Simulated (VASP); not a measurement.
Cr2CuGe2O8: single point with PBEsol

The system is Cr2CuGe2O8.

```
CELL_PARAMETERS angstrom
4.90134 0.00000 0.00000
0.45341 6.48398 0.00000
-1.95305 -1.69685 4.39916
ATOMIC_POSITIONS crystal
Cr 0.23320 0.18550 0.74200
Cr 0.76680 0.81450 0.25800
Cu 0.50000 0.50000 0.50000
Ge 0.86070 0.27850 0.13600
Ge 0.13930 0.72150 0.86400
O 0.18000 0.34200 0.12300
O 0.82000 0.65800 0.87700
O 0.89200 0.11600 0.33900
O 0.10800 0.88400 0.66100
O 0.65000 0.16300 0.75500
O 0.35000 0.83700 0.24500
O 0.74800 0.52700 0.28300
O 0.25200 0.47300 0.71700
```

The cell was built by a generator and needn't be a form met in nature.

```json
{"Program": "VASP 6.6.1", "Task": "single point", "Functional": "PBEsol", "Potentials or basis": "VASP PAW PBE potentials, release 64 (Cr_pv, Cu, Ge_d, O)", "Cutoff": "520 eV", "k mesh": "4 × 3 × 4, shifted", "Occupations": "fermi-dirac, width 0.0153 eV", "Spin": "no spin polarisation"}
```

```
Pressure               : 9.5 GPa
Largest force          : 4.550 eV/Å
Band gap on the k mesh : none (metal or under the smearing width)
```

Forces on the atoms (eV/Å):
```
Cr   0.183  0.238 -0.960
Cr  -0.183 -0.238  0.960
Cu   0.000  0.000  0.000
Ge  -0.261  0.069 -1.373
Ge   0.261 -0.069  1.373
O    4.422 -0.134 -1.063
O   -4.422  0.134  1.063
O   -0.355 -2.723  1.542
O    0.355  2.723 -1.542
O   -2.741 -0.526 -0.788
O    2.741  0.526  0.788
O   -1.849  2.656  1.670
O    1.849 -2.656 -1.670
```

Stress tensor (GPa, compression positive):
```
 9.74  0.21 -0.23
 0.21 11.22 -1.95
-0.23 -1.95  7.54
```

Levels at points of the mesh, in eV from the Fermi level:
| k point | band 51 | band 52 | band 53 | band 54 | band 55 | band 56 | band 57 | band 58 | band 59 | band 60 |
| --- | --- | --- | --- | --- | --- | --- | --- | --- | --- | --- |
| (0.12, 0.17, 0.00) | -1.90 | -1.81 | -0.61 | -0.28 | -0.12 | -0.07 | 0.17 | 0.28 | 0.45 | 0.54 |

Run time: 7 min on 1 thread of Intel(R) Xeon(R) Platinum 8375C CPU @ 2.90GHz (Ice Lake), with other jobs on the host, peak memory 0.37 GiB.

Caveat: the PAW data sets were made with another functional, which shifts forces and pressure a little; an odd number of electrons without spin polarisation forces a metal; a magnetic or distorted state may lie lower; the run has no spin polarisation; semilocal functionals often make such compounds metallic where correlation or magnetic order opens a gap, which also shifts bond lengths. Spin polarisation is off, so any magnetic state and its effect on volume and gap are missing.
